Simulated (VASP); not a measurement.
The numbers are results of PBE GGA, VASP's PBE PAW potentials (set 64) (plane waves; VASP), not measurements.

Input for VASP

### KPOINTS
```
Automatic
0
G
1 1 1
```

File POSCAR:
```
Zn36O35
1
    4.9323206922    -8.5430313976     0.0000000000
    4.9323206922     8.5430313976     0.0000000000
    0.0000000000     0.0000000000    10.5847753715
Zn O
36 35
Direct
  0.2222220000   0.1111110000   0.2500000000
  0.1111110000   0.2222220000   0.0000000000
  0.2222220000   0.1111110000   0.7500000000
  0.1111110000   0.2222220000   0.5000000000
  0.2222220000   0.4444440000   0.2500000000
  0.1111110000   0.5555560000   0.0000000000
  0.2222220000   0.4444440000   0.7500000000
  0.1111110000   0.5555560000   0.5000000000
  0.2222220000   0.7777780000   0.2500000000
  0.1111110000   0.8888890000   0.0000000000
  0.2222220000   0.7777780000   0.7500000000
  0.1111110000   0.8888890000   0.5000000000
  0.5555560000   0.1111110000   0.2500000000
  0.4444440000   0.2222220000   0.0000000000
  0.5555560000   0.1111110000   0.7500000000
  0.4422210000   0.2200640000   0.4968840000
  0.5546040000   0.4385200000   0.2463620000
  0.4444440000   0.5555560000   0.0000000000
  0.5555560000   0.4444440000   0.7500000000
  0.4396450000   0.5502230000   0.5034520000
  0.5555560000   0.7777780000   0.2500000000
  0.4444440000   0.8888890000   0.0000000000
  0.5555560000   0.7777780000   0.7500000000
  0.4444440000   0.8888890000   0.5000000000
  0.8888890000   0.1111110000   0.2500000000
  0.7777780000   0.2222220000   0.0000000000
  0.8888890000   0.1111110000   0.7500000000
  0.7777780000   0.2222220000   0.5000000000
  0.8888890000   0.4444440000   0.2500000000
  0.7777780000   0.5555560000   0.0000000000
  0.8888890000   0.4444440000   0.7500000000
  0.7760680000   0.5537430000   0.5038050000
  0.8888890000   0.7777780000   0.2500000000
  0.7777780000   0.8888890000   0.0000000000
  0.8888890000   0.7777780000   0.7500000000
  0.7777780000   0.8888890000   0.5000000000
  0.2222220000   0.1111110000   0.4410000000
  0.1111110000   0.2222220000   0.1910000000
  0.2222220000   0.1111110000   0.9410000000
  0.1111110000   0.2222220000   0.6910000000
  0.2222220000   0.4444440000   0.4410000000
  0.1111110000   0.5555560000   0.1910000000
  0.2222220000   0.4444440000   0.9410000000
  0.1111110000   0.5555560000   0.6910000000
  0.2222220000   0.7777780000   0.4410000000
  0.1111110000   0.8888890000   0.1910000000
  0.2222220000   0.7777780000   0.9410000000
  0.1111110000   0.8888890000   0.6910000000
  0.5555560000   0.1111110000   0.4410000000
  0.4444440000   0.2222220000   0.1910000000
  0.5555560000   0.1111110000   0.9410000000
  0.4444440000   0.2222220000   0.6910000000
  0.4444440000   0.5555560000   0.1910000000
  0.5555560000   0.4444440000   0.9410000000
  0.4444440000   0.5555560000   0.6910000000
  0.5555560000   0.7777780000   0.4410000000
  0.4444440000   0.8888890000   0.1910000000
  0.5555560000   0.7777780000   0.9410000000
  0.4444440000   0.8888890000   0.6910000000
  0.8888890000   0.1111110000   0.4410000000
  0.7777780000   0.2222220000   0.1910000000
  0.8888890000   0.1111110000   0.9410000000
  0.7777780000   0.2222220000   0.6910000000
  0.8888890000   0.4444440000   0.4410000000
  0.7777780000   0.5555560000   0.1910000000
  0.8888890000   0.4444440000   0.9410000000
  0.7777780000   0.5555560000   0.6910000000
  0.8888890000   0.7777780000   0.4410000000
  0.7777780000   0.8888890000   0.1910000000
  0.8888890000   0.7777780000   0.9410000000
  0.7777780000   0.8888890000   0.6910000000
```

### INCAR
```
SYSTEM=Zn36O35
GGA=PE
NELM=100   ! most electronic steps
LCHARG=F
IBRION=2   ! conjugate gradients
ENCUT=400   ! plane-wave cut-off (eV)
MAGMOM=71*0.0423
LORBIT=10
NUPDOWN=3
EDIFFG=-0.03   ! ionic stop
ALGO=Fast   ! Davidson, then RMM-DIIS
NELMIN=4
NELECT=643.0
LREAL=Auto
SIGMA=0.05   ! width (eV)
NSW=60   ! most ionic steps
PREC=Normal
EDIFF=1E-5
LASPH=T   ! aspherical one-centre terms
ISPIN=2
ISIF=2
ISMEAR=0
LMAXMIX=4   ! l cut-off of mixed one-centre charges
ISYM=0
LWAVE=F
```

POTCAR, in this order: Zn O (PBE.64 set). Program: vasp_gam.

The resulting files:

File OSZICAR:
```
...
RMM:   9    -0.307021415318E+03    0.70938E-01   -0.16375E+00  1548   0.322E+00    0.243E+00
RMM:  10    -0.307001652154E+03    0.19763E-01   -0.56185E-01  1571   0.103E+00    0.112E+00
RMM:  11    -0.307012636843E+03   -0.10985E-01   -0.12593E-01  1600   0.524E-01    0.343E-01
RMM:  12    -0.307016429767E+03   -0.37929E-02   -0.23592E-02  1635   0.226E-01    0.285E-01
RMM:  13    -0.307017564585E+03   -0.11348E-02   -0.50721E-03  1579   0.134E-01    0.554E-02
RMM:  14    -0.307017795606E+03   -0.23102E-03   -0.17447E-03  1621   0.586E-02    0.315E-02
RMM:  15    -0.307017817057E+03   -0.21452E-04   -0.27210E-04  1477   0.230E-02    0.169E-02
RMM:  16    -0.307017838503E+03   -0.21445E-04   -0.67255E-05  1124   0.140E-02    0.111E-02
RMM:  17    -0.307017842587E+03   -0.40844E-05   -0.18625E-05   979   0.679E-03
   1 F= -.30701784E+03 E0= -.30701151E+03  d E =-.307018E+03  mag=     3.0000
       N       E                     dE             d eps       ncg     rms          rms(c)
DAV:   1    -0.307029689342E+03   -0.11851E-01   -0.38106E+01  1717   0.116E+01    0.122E+00
RMM:   2    -0.307114486766E+03   -0.84797E-01   -0.91029E-01  1548   0.195E+00    0.904E-01
RMM:   3    -0.307119233958E+03   -0.47472E-02   -0.10414E-01  1550   0.684E-01    0.454E-01
RMM:   4    -0.307118845868E+03    0.38809E-03   -0.13540E-02  1622   0.262E-01    0.330E-01
RMM:   5    -0.307118481460E+03    0.36441E-03   -0.32416E-03  1550   0.122E-01    0.117E-01
RMM:   6    -0.307118574355E+03   -0.92895E-04   -0.10248E-03  1562   0.559E-02    0.639E-02
RMM:   7    -0.307118551782E+03    0.22573E-04   -0.25295E-04  1548   0.289E-02    0.234E-02
RMM:   8    -0.307118557598E+03   -0.58154E-05   -0.70243E-05  1265   0.131E-02
   2 F= -.30711856E+03 E0= -.30711720E+03  d E =-.100715E+00  mag=     3.0000
       N       E                     dE             d eps       ncg     rms          rms(c)
DAV:   1    -0.307114987842E+03    0.35639E-02   -0.61859E+00  1696   0.468E+00    0.487E-01
RMM:   2    -0.307128326755E+03   -0.13339E-01   -0.14513E-01  1548   0.779E-01    0.370E-01
RMM:   3    -0.307128957773E+03   -0.63102E-03   -0.16263E-02  1550   0.270E-01    0.186E-01
RMM:   4    -0.307128835604E+03    0.12217E-03   -0.19731E-03  1612   0.976E-02    0.134E-01
RMM:   5    -0.307128764828E+03    0.70776E-04   -0.52049E-04  1549   0.466E-02    0.408E-02
RMM:   6    -0.307128776584E+03   -0.11756E-04   -0.13420E-04  1425   0.215E-02    0.251E-02
RMM:   7    -0.307128772395E+03    0.41897E-05   -0.34856E-05  1044   0.105E-02
   3 F= -.30712877E+03 E0= -.30712821E+03  d E =-.110930E+00  mag=     3.0000
       N       E                     dE             d eps       ncg     rms          rms(c)
DAV:   1    -0.307129380089E+03   -0.60350E-03   -0.38126E+00  1624   0.370E+00    0.378E-01
RMM:   2    -0.307137455836E+03   -0.80757E-02   -0.87170E-02  1548   0.621E-01    0.283E-01
RMM:   3    -0.307137949624E+03   -0.49379E-03   -0.10668E-02  1550   0.226E-01    0.138E-01
RMM:   4    -0.307137908088E+03    0.41536E-04   -0.12894E-03  1590   0.855E-02    0.112E-01
RMM:   5    -0.307137860539E+03    0.47548E-04   -0.33518E-04  1549   0.415E-02    0.444E-02
RMM:   6    -0.307137868127E+03   -0.75881E-05   -0.10526E-04  1416   0.175E-02    0.247E-02
RMM:   7    -0.307137864998E+03    0.31298E-05   -0.19237E-05   984   0.811E-03
   4 F= -.30713786E+03 E0= -.30713748E+03  d E =-.909260E-02  mag=     3.0000
       N       E                     dE             d eps       ncg     rms          rms(c)
DAV:   1    -0.307136774625E+03    0.10935E-02   -0.11125E+00  1672   0.200E+00    0.202E-01
RMM:   2    -0.307139166595E+03   -0.23920E-02   -0.25738E-02  1548   0.338E-01    0.153E-01
RMM:   3    -0.307139311511E+03   -0.14492E-03   -0.31511E-03  1550   0.123E-01    0.764E-02
RMM:   4    -0.307139297370E+03    0.14141E-04   -0.38424E-04  1577   0.470E-02    0.618E-02
RMM:   5    -0.307139282945E+03    0.14425E-04   -0.10342E-04  1417   0.232E-02    0.248E-02
RMM:   6    -0.307139285492E+03   -0.25467E-05   -0.32258E-05  1060   0.966E-03
   5 F= -.30713929E+03 E0= -.30713897E+03  d E =-.105131E-01  mag=     3.0000
       N       E                     dE             d eps       ncg     rms          rms(c)
DAV:   1    -0.307140467685E+03   -0.11847E-02   -0.12238E+00  1624   0.204E+00    0.150E-01
RMM:   2    -0.307142118830E+03   -0.16511E-02   -0.17906E-02  1548   0.276E-01    0.889E-02
RMM:   3    -0.307142219659E+03   -0.10083E-03   -0.22843E-03  1549   0.103E-01    0.516E-02
RMM:   4    -0.307142213448E+03    0.62104E-05   -0.27559E-04  1518   0.394E-02    0.403E-02
RMM:   5    -0.307142201652E+03    0.11796E-04   -0.70925E-05  1342   0.186E-02    0.134E-02
RMM:   6    -0.307142203291E+03   -0.16390E-05   -0.21897E-05   998   0.807E-03
   6 F= -.30714220E+03 E0= -.30714197E+03  d E =-.291780E-02  mag=     3.0000
       N       E                     dE             d eps       ncg     rms          rms(c)
DAV:   1    -0.307136065561E+03    0.61361E-02   -0.59927E+00  1580   0.451E+00    0.335E-01
RMM:   2    -0.307144168251E+03   -0.81027E-02   -0.87933E-02  1548   0.610E-01    0.197E-01
RMM:   3    -0.307144663906E+03   -0.49565E-03   -0.11234E-02  1549   0.229E-01    0.115E-01
RMM:   4    -0.307144634720E+03    0.29186E-04   -0.13615E-03  1557   0.878E-02    0.888E-02
RMM:   5    -0.307144575247E+03    0.59473E-04   -0.34717E-04  1526   0.411E-02    0.294E-02
RMM:   6    -0.307144582189E+03   -0.69420E-05   -0.10880E-04  1400   0.183E-02    0.182E-02
RMM:   7    -0.307144580361E+03    0.18288E-05   -0.15525E-05   966   0.732E-03
   7 F= -.30714458E+03 E0= -.30714446E+03  d E =-.529487E-02  mag=     3.0000
       N       E                     dE             d eps       ncg     rms          rms(c)
DAV:   1    -0.307145436366E+03   -0.85418E-03   -0.10585E+00  1656   0.187E+00    0.115E-01
RMM:   2    -0.307146434496E+03   -0.99813E-03   -0.10657E-02  1548   0.223E-01    0.804E-02
RMM:   3    -0.307146501635E+03   -0.67139E-04   -0.13869E-03  1549   0.822E-02    0.447E-02
RMM:   4    -0.307146497760E+03    0.38749E-05   -0.17592E-04  1495   0.319E-02    0.368E-02
RMM:   5    -0.307146491228E+03    0.65322E-05   -0.51115E-05  1241   0.151E-02
   8 F= -.30714649E+03 E0= -.30714642E+03  d E =-.191087E-02  mag=     3.0000
       N       E                     dE             d eps       ncg     rms          rms(c)
DAV:   1    -0.307140648046E+03    0.58497E-02   -0.77970E+00  1592   0.508E+00    0.318E-01
RMM:   2    -0.307147869535E+03   -0.72215E-02   -0.77127E-02  1548   0.597E-01    0.216E-01
RMM:   3    -0.307148351407E+03   -0.48187E-03   -0.10011E-02  1550   0.222E-01    0.117E-01
RMM:   4    -0.307148331981E+03    0.19426E-04   -0.12745E-03  1556   0.868E-02    0.953E-02
RMM:   5    -0.307148286708E+03    0.45273E-04   -0.34783E-04  1530   0.398E-02    0.270E-02
RMM:   6    -0.307148293883E+03   -0.71754E-05   -0.78704E-05  1355   0.160E-02
   9 F= -.30714829E+03 E0= -.30714827E+03  d E =-.371352E-02  mag=     3.0000
       N       E                     dE             d eps       ncg     rms          rms(c)
DAV:   1    -0.307148195869E+03    0.90839E-04   -0.18335E-01  1720   0.779E-01    0.438E-02
RMM:   2    -0.307148353381E+03   -0.15751E-03   -0.17093E-03  1548   0.888E-02    0.299E-02
RMM:   3    -0.307148361491E+03   -0.81098E-05   -0.21320E-04  1485   0.319E-02    0.176E-02
RMM:   4    -0.307148359796E+03    0.16953E-05   -0.26042E-05   992   0.122E-02
  10 F= -.30714836E+03 E0= -.30714833E+03  d E =-.377944E-02  mag=     3.0000
       N       E                     dE             d eps       ncg     rms          rms(c)
DAV:   1    -0.307148632767E+03   -0.27128E-03   -0.33478E-01  1613   0.110E+00    0.911E-02
RMM:   2    -0.307149105983E+03   -0.47322E-03   -0.51400E-03  1548   0.153E-01    0.682E-02
RMM:   3    -0.307149135855E+03   -0.29872E-04   -0.63653E-04  1549   0.547E-02    0.351E-02
RMM:   4    -0.307149131983E+03    0.38716E-05   -0.70204E-05  1417   0.202E-02
  11 F= -.30714913E+03 E0= -.30714911E+03  d E =-.772187E-03  mag=     3.0000
```

File OUTCAR:
```
------------------------ aborting loop because EDIFF is reached ----------------------------------------
  FORCE on cell =-STRESS in cart. coord.  units (eV):
  Direction    XX          YY          ZZ          XY          YZ          ZX
  --------------------------------------------------------------------------------------
  Total       -9.3681116     -8.8617462     -8.9742991     -0.0022292      0.0567680      0.0472671
  in kB      -16.8262636    -15.9167699    -16.1189286     -0.0040040      0.1019623      0.0848975
  external PRESSURE =     -16.2873207 kB  Pullay stress =       0.0000000 kB
  volume of cell :      892.02
      direct lattice vectors                 reciprocal lattice vectors
     4.932320692 -8.543031398  0.000000000     0.101372160 -0.058527234  0.000000000
     4.932320692  8.543031398  0.000000000     0.101372160  0.058527234  0.000000000
     0.000000000  0.000000000 10.584775371     0.000000000  0.000000000  0.094475316
  FREE ENERGIE OF THE ION-ELECTRON SYSTEM (eV)
  ---------------------------------------------------
  free  energy   TOTEN  =      -307.1491319831 eV

  energy  without entropy=     -307.1490827092  energy(sigma->0) =     -307.14910735

 total charge

# of ion       s       p       d       tot
------------------------------------------
    1        0.455   0.458   9.892  10.804
    2        0.451   0.456   9.892  10.799
    3        0.455   0.456   9.890  10.801
    4        0.448   0.454   9.891  10.793
    5        0.454   0.458   9.892  10.804
    6        0.450   0.455   9.891  10.797
    7        0.455   0.456   9.890  10.801
    8        0.448   0.451   9.887  10.786
    9        0.453   0.456   9.892  10.801
   10        0.450   0.455   9.891  10.797
   11        0.451   0.451   9.889  10.792
   12        0.448   0.451   9.887  10.786
   13        0.455   0.458   9.892  10.804
   14        0.450   0.454   9.889  10.793
   15        0.455   0.456   9.890  10.801
   16        0.477   0.418   9.851  10.746
   17        0.519   0.397   9.837  10.752
   18        0.450   0.454   9.889  10.793
   19        0.456   0.450   9.886  10.791
   20        0.478   0.419   9.851  10.749
   21        0.455   0.459   9.892  10.806
   22        0.450   0.455   9.891  10.797
   23        0.455   0.456   9.890  10.801
   24        0.448   0.451   9.887  10.787
   25        0.456   0.461   9.893  10.811
   26        0.451   0.456   9.892  10.799
   27        0.455   0.458   9.892  10.805
   28        0.448   0.454   9.892  10.794
   29        0.455   0.458   9.892  10.804
   30        0.450   0.454   9.889  10.793
   31        0.455   0.456   9.890  10.801
   32        0.478   0.418   9.851  10.747
   33        0.455   0.459   9.892  10.805
   34        0.451   0.457   9.892  10.800
   35        0.455   0.456   9.890  10.801
   36        0.448   0.454   9.892  10.795
   37        1.577   3.451   0.000   5.029
   38        1.579   3.459   0.000   5.038
   39        1.576   3.462   0.000   5.037
   40        1.579   3.457   0.000   5.037
   41        1.577   3.451   0.000   5.029
   42        1.579   3.458   0.000   5.036
   43        1.576   3.462   0.000   5.038
   44        1.579   3.455   0.000   5.034
   45        1.576   3.459   0.000   5.035
   46        1.579   3.457   0.000   5.036
   47        1.577   3.458   0.000   5.035
   48        1.579   3.455   0.000   5.034
   49        1.577   3.452   0.000   5.029
   50        1.586   3.446   0.000   5.032
   51        1.576   3.462   0.000   5.037
   52        1.585   3.448   0.000   5.033
   53        1.585   3.447   0.000   5.032
   54        1.576   3.459   0.000   5.035
   55        1.585   3.449   0.000   5.034
   56        1.577   3.452   0.000   5.029
   57        1.579   3.458   0.000   5.036
   58        1.576   3.462   0.000   5.038
   59        1.579   3.455   0.000   5.034
   60        1.576   3.460   0.000   5.035
   61        1.579   3.459   0.000   5.038
   62        1.576   3.461   0.000   5.038
   63        1.579   3.458   0.000   5.037
   64        1.577   3.451   0.000   5.029
   65        1.585   3.446   0.000   5.032
   66        1.576   3.462   0.000   5.037
   67        1.585   3.448   0.000   5.033
   68        1.577   3.452   0.000   5.029
   69        1.579   3.460   0.000   5.039
   70        1.576   3.462   0.000   5.038
   71        1.579   3.458   0.000   5.037
--------------------------------------------------
tot         71.680 137.178 355.886 564.743

 magnetization (x)

# of ion       s       p       d       tot
------------------------------------------
    1        0.016   0.002  -0.000   0.018
    2        0.011   0.000  -0.001   0.011
    3        0.016   0.003  -0.000   0.019
    4        0.008  -0.000  -0.000   0.008
    5        0.016   0.002  -0.000   0.017
    6        0.011   0.000  -0.001   0.010
    7        0.017   0.003  -0.000   0.020
    8        0.010   0.002  -0.000   0.012
    9        0.015   0.001  -0.001   0.016
   10        0.011   0.000  -0.001   0.010
...
```
(Selected blocks of OUTCAR.)

**CONTCAR**
```
Zn36O35
   1.00000000000000
     4.9323206922000002   -8.5430313976000001    0.0000000000000000
     4.9323206922000002    8.5430313976000001    0.0000000000000000
     0.0000000000000000    0.0000000000000000   10.5847753714999993
  Zn              O
    36    35
Direct
     0.2218946559402913    0.1112373912565174    0.2488677606681449
     0.1107529188225404    0.2218695649938928    0.0011470495658091
     0.2208165003421454    0.1106162934724786    0.7511027992316937
     0.1101220322258054    0.2216897119690539    0.5017507005757242
     0.2221970773089995    0.4437146566217337    0.2491346420417450
     0.1112054697181448    0.5557707793882191    0.0017856833813700
     0.2203704791314229    0.4433692069863761    0.7521174194224941
     0.1110642156200319    0.5556143166684281    0.5010735173071854
     0.2222409607535381    0.7777329700149288    0.2496869624187024
     0.1111768279664061    0.8888316748224588    0.0014806392376591
     0.2222290113229298    0.7777629181850444    0.7510050369394610
     0.1109359740551877    0.8884861577897208    0.5009894126553572
     0.5559153615004867    0.1110253441252830    0.2488114227630267
     0.4442569122906757    0.2218438802077242    0.9988268790463889
     0.5564239663459095    0.1106583689908631    0.7511516866687279
     0.4416347129482248    0.2163960523160592    0.5033787991653901
     0.5552669490555973    0.4432916833838446    0.2462571465679209
     0.4446561188694332    0.5553357075240217    0.9995670716786955
     0.5553722065561975    0.4442935049840481    0.7478865950243345
     0.4413885818355962    0.5585416073151057    0.5047610584016562
     0.5559734274325174    0.7770487850314820    0.2490885432487416
     0.4443200563766140    0.8888152534653473    0.0015764116668697
     0.5563956460940618    0.7791193524710416    0.7519471451832154
     0.4438827526964276    0.8883482370647593    0.5010532666573433
     0.8887019862271582    0.1108957093566128    0.2502683599549492
     0.7777638113576668    0.2219415188346176    0.0012688746881074
     0.8886941339754046    0.1109054676570543    0.7516196037062514
     0.7778933133815831    0.2216983202819955    0.5018209081227197
     0.8883474762149490    0.4438273678423503    0.2490423798617254
     0.7775323329273166    0.5554203492414020    0.9992265791184742
     0.8894266308933914    0.4434626034032650    0.7518899690053680
     0.7834736318975373    0.5583706859715341    0.5044454222282672
     0.8879804542076810    0.7773565079713786    0.2489549263979571
     0.7778467822216272    0.8891068108287564    0.0015179081146327
     0.8893602385768260    0.7792235527364124    0.7517790401473783
     0.7777111139479096    0.8890739470127638    0.5019604081356570
     0.2236645915902870    0.1124301367260429    0.4397971923288375
     0.1103484310737441    0.2217483616053270    0.1905991821371502
     0.2216033822242889    0.1106893756716510    0.9399924383463979
     0.1104666647553796    0.2219827639545125    0.6901008173081800
     0.2239559713228888    0.4445137029102695    0.4400306910954293
     0.1109179248499512    0.5550281646734944    0.1914030872230024
     0.2218212935219603    0.4442481117798571    0.9409259944942898
     0.1109098896170963    0.5553553627561459    0.6895477611060753
     0.2219904324212238    0.7775589554400111    0.4399320194783304
     0.1104734327409727    0.8886077120619255    0.1911310625188969
     0.2222490610702247    0.7777529843410391    0.9404839988325816
     0.1108802138384329    0.8888459876623095    0.6894170195160120
     0.5552678026989987    0.1120926041700120    0.4397154775333598
     0.4434771599285863    0.2202131855635716    0.1895082962410541
     0.5557532441467904    0.1106563974496851    0.9400187456159853
     0.4436032885480904    0.2206317035296560    0.6896779726112391
     0.4439890616071968    0.5553971685949454    0.1902017499514228
     0.5554372379902452    0.4441375180347539    0.9385180974664128
     0.4432897081823522    0.5561909866095465    0.6908440201273855
     0.5551418286583005    0.7757912665450168    0.4398317150497160
     0.4448474557748323    0.8884344067637290    0.1911966345433861
     0.5557409620657803    0.7780375173659353    0.9407492246896643
     0.4446453582240760    0.8888776632605179    0.6894541663005195
     0.8884739335866195    0.1106385788931726    0.4402119005453352
     0.7779605258231440    0.2218194956872989    0.1906379113156128
     0.8887526747765168    0.1109343776156602    0.9405826547348292
     0.7780544678898302    0.2220523756702251    0.6901008566949576
     0.8870862837570179    0.4443717108615499    0.4399252398847660
     0.7785012208208847    0.5557264911526194    0.1899376720579045
     0.8891853647237645    0.4442186084452391    0.9407208470298788
     0.7793285916772559    0.5562719466192544    0.6906644590807725
     0.8870122151045402    0.7757918770537747    0.4397804261195595
     0.7778623301426575    0.8892361516047150    0.1908139824537231
     0.8890351454510710    0.7781898585485204    0.9406103158962881
     0.7778081283567664    0.8891582301914375    0.6901973406719902
```

At this cut-off the stress carries a Pulay error, which pulls relaxed volumes low. The cell is charged, with a uniform compensating background. The supercell is sampled at Γ alone, which is coarse: total energies, pressure and levels can be off, energies of defects by several tenths of an eV.

The cell is a supercell with a defect, built from ZnO (wurtzite): vac_O, charge -1. NUPDOWN=3 holds it in a high-spin state, which is not the ground state: the highest filled spin-up level (3.69 eV) lies above the lowest empty spin-down level (1.08 eV). The energy and the relaxed positions belong to this excited state.
